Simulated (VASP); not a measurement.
# ScB2 (Fm-3m) in VASP: notebook

Runs on ScB2. Level: r2SCAN. Tasks: single point, relaxation of cell and atoms.

Program: VASP 6.6.1. These are calculated values, not measurements. Logs are shortened: lines on timing, memory, paths and dates and some standing lists are left out, and cuts for length are marked.

## Step 1: The cell of the first run

It takes space group Fm-3m (No. 225, cubic). Conventional cell: a = 5.413 Å, b = 5.413 Å, c = 5.413 Å, α = 90.00°, β = 90.00°, γ = 90.00°. Sc (site symmetry m-3m) has 8 B at 2.34 Å within 3.1 Å. Within 3.1 Å of B (site symmetry -43m) lie 4 Sc at 2.34 Å and 6 B at 2.71 Å.

## Step 2: Single point, r2SCAN

POSCAR

```
ScB2
1.0
    0.0000000000      2.7064881620      2.7064881620
    2.7064881620      0.0000000000      2.7064881620
    2.7064881620      2.7064881620      0.0000000000
Sc B
1 2
Direct
    0.0000000000      0.0000000000      0.0000000000
    0.2500000000      0.2500000000      0.2500000000
    0.7500000000      0.7500000000      0.7500000000
```

INCAR.step1

```
SYSTEM = ScB2
PREC     = Accurate       ! precision mode
ENCUT    = 550            ! plane-wave cutoff, eV
ISMEAR   = -1             ! smearing method
SIGMA    = 0.1            ! smearing width, eV
LREAL    = .FALSE.        ! projectors in reciprocal space
LASPH    = .TRUE.         ! aspherical terms in the spheres
NELM     = 120            ! most SCF steps
NBANDS   = 16             ! bands
GGA      = PE             ! functional
ALGO     = Normal         ! electronic algorithm
EDIFF    = 1E-5           ! SCF threshold, eV
LWAVE    = .TRUE.         ! write WAVECAR
LCHARG   = .FALSE.        ! write CHGCAR
GGA_COMPAT= .FALSE.
```

INCAR.step2

```
SYSTEM = ScB2
PREC     = Accurate       ! precision mode
ENCUT    = 550            ! plane-wave cutoff, eV
EDIFF    = 1E-6           ! SCF threshold, eV
ISMEAR   = -1             ! smearing method
SIGMA    = 0.1            ! smearing width, eV
LREAL    = .FALSE.        ! projectors in reciprocal space
LASPH    = .TRUE.         ! aspherical terms in the spheres
NELM     = 120            ! most SCF steps
ALGO     = Normal         ! electronic algorithm
ISIF     = 2              ! what is computed and relaxed
LWAVE    = .FALSE.        ! write WAVECAR
LCHARG   = .FALSE.        ! write CHGCAR
METAGGA  = R2SCAN         ! meta-GGA
LMIXTAU  = .TRUE.       
NBANDS   = 16             ! bands
ISTART   = 1            
GGA_COMPAT= .FALSE.
```

KPOINTS

```
Automatic mesh
0
G
  9 9 9
  0 0 0
```

Potentials or basis: VASP PAW PBE potentials, release 64 (Sc_sv, B).

On the command line:

```bash
$ cat potpaw_PBE.64/Sc_sv/POTCAR potpaw_PBE.64/B/POTCAR > POTCAR
$ cp INCAR.step1 INCAR
$ mpirun -np 1 vasp_std > vasp.out
$ cp INCAR.step2 INCAR
$ mpirun -np 1 vasp_std > vasp.out
```

OUTCAR:

```text
SYSTEM = ScB2
   PREC = Accurate
   ENCUT = 550
   EDIFF = 1E-6
   ISMEAR = -1
   LREAL = .FALSE.
   LASPH = .TRUE.
   NELM = 120
   ISIF = 2
   METAGGA = R2SCAN
   ISTART = 1

 ion  position               nearest neighbor table
   1  0.000  0.000  0.000-   3 2.34   3 2.34   3 2.34   2 2.34   3 2.34   2 2.34   2 2.34   2 2.34

   2  0.250  0.250  0.250-   1 2.34   1 2.34   1 2.34   1 2.34
   3  0.750  0.750  0.750-   1 2.34   1 2.34   1 2.34   1 2.34

  LATTYP: Found a face centered cubic cell.
 ALAT       =     5.4129763240

  Lattice vectors:

 A1 = (   0.0000000000,   2.7064881620,   2.7064881620)
 A2 = (   2.7064881620,   0.0000000000,   2.7064881620)
 A3 = (   2.7064881620,   2.7064881620,   0.0000000000)

Analysis of symmetry for initial positions (statically):
=====================================================================
 Subroutine PRICEL returns:
 Original cell was already a primitive cell.

 Routine SETGRP: Setting up the symmetry group for a
 face centered cubic supercell.

 Subroutine GETGRP returns: Found 48 space group operations
 (whereof 48 operations were pure point group operations)
 out of a pool of 48 trial point group operations.

The static configuration has the point symmetry O_h .

Analysis of symmetry for dynamics (positions and initial velocities):
=====================================================================
 Subroutine PRICEL returns:
 Original cell was already a primitive cell.

 Routine SETGRP: Setting up the symmetry group for a
 face centered cubic supercell.

 Subroutine GETGRP returns: Found 48 space group operations
 (whereof 48 operations were pure point group operations)
 out of a pool of 48 trial point group operations.

The dynamic configuration has the point symmetry O_h .

 Subroutine INISYM returns: Found 48 space group operations
 (whereof 48 operations are pure point group operations),
 and found     1 'primitive' translations

----------------------------------------------------------------------------------------

                                     Primitive cell

  volume of cell :      39.6505

  direct lattice vectors                    reciprocal lattice vectors
     0.000000000  2.706488162  2.706488162    -0.184741248  0.184741248  0.184741248
     2.706488162  0.000000000  2.706488162     0.184741248 -0.184741248  0.184741248
     2.706488162  2.706488162  0.000000000     0.184741248  0.184741248 -0.184741248

  length of vectors
     3.827552265  3.827552265  3.827552265     0.319981227  0.319981227  0.319981227

  position of ions in fractional coordinates (direct lattice)
     0.000000000  0.000000000  0.000000000
     0.250000000  0.250000000  0.250000000
     0.750000000  0.750000000  0.750000000

  ion indices of the primitive-cell ions
   primitive index   ion index
                 1           1
                 2           2
                 3           3

----------------------------------------------------------------------------------------

 KPOINTS: Automatic mesh

Automatic generation of k-mesh.
 Grid dimensions read from file:
 generate k-points for:    9    9    9

 Generating k-lattice:

  Cartesian coordinates                     Fractional coordinates (reciprocal lattice)
    -0.020526805  0.020526805  0.020526805     0.111111111  0.000000000  0.000000000
     0.020526805 -0.020526805  0.020526805     0.000000000  0.111111111  0.000000000
     0.020526805  0.020526805 -0.020526805     0.000000000  0.000000000  0.111111111

  Length of vectors
     0.035553470  0.035553470  0.035553470

  Shift w.r.t. Gamma in fractional coordinates (k-lattice)
     0.000000000  0.000000000  0.000000000

 Subroutine IBZKPT returns following result:
 ===========================================

 Found     35 irreducible k-points:

 Following reciprocal coordinates:
            Coordinates               Weight
  0.000000  0.000000  0.000000      1.000000
  0.111111  0.000000  0.000000      8.000000
  0.222222  0.000000  0.000000      8.000000
  0.333333  0.000000  0.000000      8.000000
  0.444444  0.000000  0.000000      8.000000
  0.111111  0.111111  0.000000      6.000000
[... 16 lines left out ...]
 -0.333333  0.333333  0.000000     12.000000
  0.444444  0.444444  0.000000      6.000000
 [... further k-points ...]
   k-points           NKPTS =     35   k-points in BZ     NKDIM =     35   number of bands    NBANDS=     16
   number of dos      NEDOS =    301   number of ions     NIONS =      3
   total plane-waves  NPLWV =  27000
   dimension x,y,z NGX =    30 NGY =   30 NGZ =   30
   dimension x,y,z NGXF=    60 NGYF=   60 NGZF=   60
   ions per type =               1   2
   NGX,Y,Z   is equivalent  to a cutoff of  13.03, 13.03, 13.03 a.u.
   NGXF,Y,Z  is equivalent  to a cutoff of  26.06, 26.06, 26.06 a.u.
 SYSTEM =  ScB2
   PREC   = accura    normal or accurate (medium, high low for compatibility)
   ISTART =      1    job   : 0-new  1-cont  2-samecut
   ICHARG =      0    charge: 1-file 2-atom 10-const
   ISPIN  =      1    spin polarized calculation?
   LNONCOLLINEAR =      F non collinear calculations
   LSORBIT =      F    spin-orbit coupling
   LASPH  =      T    aspherical Exc in radial PAW
   ENCUT  =  550.0 eV  40.42 Ry    6.36 a.u.   7.32  7.32  7.32*2*pi/ulx,y,z
   NELM   =    120;   NELMIN=  2; NELMDL=  0     # of ELM steps
   EDIFF  = 0.1E-05   stopping-criterion for ELM
   LREAL  =      F    real-space projection
   EDIFFG = 0.1E-04   stopping-criterion for IOM
   NSW    =      0    number of steps for IOM
   IBRION =     -1    ionic relax: 0-MD 1-quasi-New 2-CG
   NFREE  =      0    steps in history (QN), initial steepest desc. (CG)
   ISIF   =      2    stress and relaxation
   ISYM   =      2    0-nonsym 1-usesym 2-fastsym
   POTIM  = 0.5000    time-step for ionic-motion
   TEBEG  =    0.0;   TEEND  =   0.0 temperature during run
   PSTRESS=    0.0 pullay stress
   NELECT =      17.0000    total number of electrons
   NUPDOWN=      -1.0000    fix difference up-down
   EMIN   =  10.00;   EMAX   =-10.00  energy-range for DOS
   EFERMI =   0.00;   METHOD = LEGACY
   ISMEAR =    -1;   SIGMA  =   0.10  broadening in eV -4-tet -1-fermi 0-gaus
   EFERMI_NEDOS =   21; number of points for ismear=-14 and -15
   IALGO  =     38    algorithm
   IMIX   =      4    mixing-type and parameters
     AMIX     =   0.40;   BMIX     =  1.00
     AMIX_MAG =   1.60;   BMIX_MAG =  1.00
  volume/ion in A,a.u.               =      13.22        89.19
  Fermi-wavevector in a.u.,A,eV,Ry     =   1.234454  2.332780 20.733610  1.523877
  Thomas-Fermi vector in A             =   2.369144
   LORBIT       =      0    0 simple, 1 ext, 2 COOP (PROOUT), +10 PAW based schemes
   METAGGA = R2SCAN    functional components
   LHFCALC =     F    Hartree Fock is set to
   AEXX    =    0.0000 exact exchange contribution
   IVDW    =     0    specifies the selected vdW correction
   LEPSILON=     F    determine dielectric tensor
   LRPA    =     F    only Hartree local field effects (RPA)
 non-spin polarized calculation
  energy-cutoff  :      550.00
  volume of cell :       39.65
 maximum number of plane-waves:      1211
 NGX is ok and might be reduce to    30
   NGX = 15   NGY = 15   NGZ = 15

 number of electron      16.9999998 magnetization

 Free energy of the ion-electron system (eV)
  ---------------------------------------------------
  ext. energy  EPLUGINS =         0.00000000
  ---------------------------------------------------
  free energy    TOTEN  =       -23.14822800 eV

  energy without entropy =      -23.11369437  energy(sigma->0) =      -23.13096119

 E-fermi :   3.6299     XC(G=0): -11.3285

 val. band max:        3.5854937213   @ k =  -0.2222   0.3333   0.1111
 cond. band min:       3.6424789077   @ k =   0.2222   0.2222   0.0000
 fundamental gap:      0.0569851864
 Fermi energy:         3.6299266727

 k-point     1 :       0.0000    0.0000    0.0000
  band No.  band energies     occupation
      1     -46.3617      2.00000
      2     -24.0877      2.00000
      3     -24.0877      2.00000
      4     -24.0877      2.00000
      5      -6.3402      2.00000
      6       1.4171      2.00000
[... 8 lines left out ...]
     15      12.8066      0.00000
     16      12.8066      0.00000

 k-point     2 :       0.1111    0.0000    0.0000
  band No.  band energies     occupation
      1     -46.3603      2.00000
      2     -24.1057      2.00000
      3     -24.0904      2.00000
      4     -24.0904      2.00000
      5      -6.1477      2.00000
      6       0.6965      2.00000
[... 8 lines left out ...]
     15      11.6424      0.00000
     16      12.4319      0.00000

 k-point     3 :       0.2222    0.0000    0.0000
  band No.  band energies     occupation
      1     -46.3570      2.00000
      2     -24.1509      2.00000
      3     -24.0974      2.00000
      4     -24.0974      2.00000
      5      -5.5976      2.00000
      6      -0.4153      2.00000
[... 8 lines left out ...]
     15      10.5202      0.00000
     16      12.1679      0.00000

 k-point     4 :       0.3333    0.0000    0.0000
  band No.  band energies     occupation
      1     -46.3531      2.00000
      2     -24.2016      2.00000
      3     -24.1054      2.00000
      4     -24.1054      2.00000
      5      -4.7754      2.00000
      6      -1.4694      2.00000
[... 8 lines left out ...]
     15      10.6606      0.00000
     16      12.3806      0.00000

 k-point     5 :       0.4444    0.0000    0.0000
  band No.  band energies     occupation
      1     -46.3506      2.00000
      2     -24.2344      2.00000
      3     -24.1105      2.00000
      4     -24.1105      2.00000
      5      -3.8735      2.00000
      6      -2.4068      2.00000
[... 8 lines left out ...]
     15      11.4459      0.00000
     16      12.5877      0.00000

 k-point     6 :       0.1111    0.1111    0.0000
  band No.  band energies     occupation
      1     -46.3599      2.00000
      2     -24.1054      2.00000
      3     -24.0945      2.00000
      4     -24.0945      2.00000
      5      -6.0828      2.00000
      6       0.6446      2.00000
[... 8 lines left out ...]
     15      11.7874      0.00000
     16      11.7874      0.00000
[... 267 lines left out ...]
 k-point    21 :       0.4444    0.3333    0.0000
  band No.  band energies     occupation
      1     -46.3482      2.00000
      2     -24.2155      2.00000
      3     -24.1443      2.00000
      4     -24.1369      2.00000
      5      -3.4462      2.00000
      6      -1.4580      2.00000
[... 8 lines left out ...]
     15      12.0522      0.00000
     16      12.3105      0.00000

 k-point    22 :      -0.4444    0.3333    0.0000
  band No.  band energies     occupation
      1     -46.3471      2.00000
      2     -24.2142      2.00000
      3     -24.1666      2.00000
      4     -24.1353      2.00000
      5      -2.6710      2.00000
      6      -1.9825      2.00000
[... 8 lines left out ...]
     15      11.6560      0.00000
     16      12.3403      0.00000

 k-point    23 :      -0.3333    0.3333    0.0000
  band No.  band energies     occupation
      1     -46.3475      2.00000
      2     -24.1916      2.00000
      3     -24.1912      2.00000
      4     -24.1271      2.00000
      5      -2.7492      2.00000
      6      -2.1611      2.00000
[... 8 lines left out ...]
     15      11.3078      0.00000
     16      12.2319      0.00000

 k-point    24 :       0.4444    0.4444    0.0000
  band No.  band energies     occupation
      1     -46.3470      2.00000
      2     -24.2293      2.00000
      3     -24.1439      2.00000
      4     -24.1439      2.00000
      5      -2.8742      2.00000
      6      -1.4658      2.00000
[... 8 lines left out ...]
     15      11.8864      0.00000
     16      12.6460      0.00000

 [... further k-points ...]

------------------------ aborting loop because EDIFF is reached ----------------------------------------

  FORCE on cell =-STRESS in cart. coord.  units (eV):
  Direction    XX          YY          ZZ          XY          YZ          ZX
  --------------------------------------------------------------------------------------
  -------------------------------------------------------------------------------------
  Total        0.1228148      0.1228148      0.1228148      0.0000000     -0.0000000      0.0000000
  in kB        4.9626401      4.9626401      4.9626401      0.0000000     -0.0000000      0.0000000
  external PRESSURE =       4.9626401 kB  Pullay stress =       0.0000000 kB

 VOLUME and BASIS-vectors are now :
 -----------------------------------------------------------------------------
  energy-cutoff  :      550.00
  volume of cell :       39.65
      direct lattice vectors                 reciprocal lattice vectors
     0.000000000  2.706488162  2.706488162    -0.184741248  0.184741248  0.184741248
     2.706488162  0.000000000  2.706488162     0.184741248 -0.184741248  0.184741248
     2.706488162  2.706488162  0.000000000     0.184741248  0.184741248 -0.184741248

 POSITION                                       TOTAL-FORCE (eV/Angst)
 -----------------------------------------------------------------------------------
      0.00000      0.00000      0.00000        -0.000000      0.000000      0.000000
      1.35324      1.35324      1.35324        -0.000000     -0.000000     -0.000000
      4.05973      4.05973      4.05973         0.000000      0.000000      0.000000
 -----------------------------------------------------------------------------------
    total drift:                                0.000000     -0.000000     -0.000000

  FREE ENERGIE OF THE ION-ELECTRON SYSTEM (eV)
  ---------------------------------------------------
  free  energy   TOTEN  =       -23.1482280022 eV

  energy  without entropy=      -23.1136943706  energy(sigma->0) =      -23.13096119
```

It took 99 s on 1 thread of Intel Xeon Platinum 8259CL at 2.50GHz (Skylake/Cascade Lake), shared host; peak memory 0.18 GiB.

What came out:

- Free energy: -23.1482 eV
- Pressure: 0.5 GPa
- Band gap on the k mesh: zero (an odd number of electrons rules out a gap without spin polarisation)

Caveat: the PAW data sets were made with another functional, which shifts forces and pressure a little; an odd number of electrons without spin polarisation forces a metal; a magnetic or distorted state may lie lower.

(Continued in part 2 of 4.)

The gap in the log of VASP goes by the Fermi energy; the results here count the filled bands.